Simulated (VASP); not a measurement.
A neutral Te vacancy in CdTe (zinc blende) against the size of the supercell and its k-mesh, ions relaxed at a fixed lattice constant. The chemical potential of Te still has to be added. The 1×1×1 rows use a single k-point and aren't converged: their host energies still lie above those at 3×3×3, and their vacancy energies show the error of the mesh, not a property of the defect. All values below come from PBE GGA, VASP's PBE PAW potentials (set 64) (plane waves; VASP).

Cells with an even electron count and no magnetic element ran without spin.

| perfect cell and k-mesh | host energy (eV/atom) | E(vacancy cell) − E(host cell) (eV) |
|---|---|---|
| 8 atoms, 1×1×1 | -1.8469 | 1.74 |
| 8 atoms, 3×3×3 | -2.4018 | 6.05 |
| 16 atoms, 1×1×1 | -1.8166 | 1.83 |
| 16 atoms, 3×3×3 | -2.4026 | 6.02 |
| 54 atoms, 1×1×1 | -2.2910 | 4.46 |
| 64 atoms, 1×1×1 | -2.3721 | 4.67 |

Runs of the series that failed, ran out of time, didn't relax or are held back are left out.
